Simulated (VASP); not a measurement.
## Sb (space group Fm-3m): computed properties

Method: PBEsol GGA, VASP's PBE PAW potentials (set 64) (plane waves; VASP).

```json
{
  "space_group": "Fm-3m (225)",
  "cell": "a = b = c = 4.718 Å, α = β = γ = 90.00°",
  "volume_per_atom": "26.25 Å³/atom",
  "band gap (over mesh and band path)": "none (metal, semimetal or under 0.01 eV)",
  "band_gap_with_spin_orbit_coupling": "none (metallic)",
  "density": "7.70 g/cm³"
}
```

```xyz
1
Lattice="0.0000 2.3589 2.3589 2.3589 0.0000 2.3589 2.3589 2.3589 0.0000" Properties=species:S:1:pos:R:3 pbc="T T T"
Sb     0.0000     0.0000     0.0000
```

Unless said otherwise, spin-orbit coupling is left out, though it shifts the bands of the heavy elements here.

The structure comes from a measured Sb entry (Fm-3m) of the Crystallography Open Database, whose conditions weren't checked. It was relaxed first, which changed the volume by +7 %. Symmetry was kept, so distortions that lower it aren't found. This fcc cell isn't antimony's stable form at ambient conditions, which is rhombohedral (R-3m), so the values here don't describe ordinary antimony.
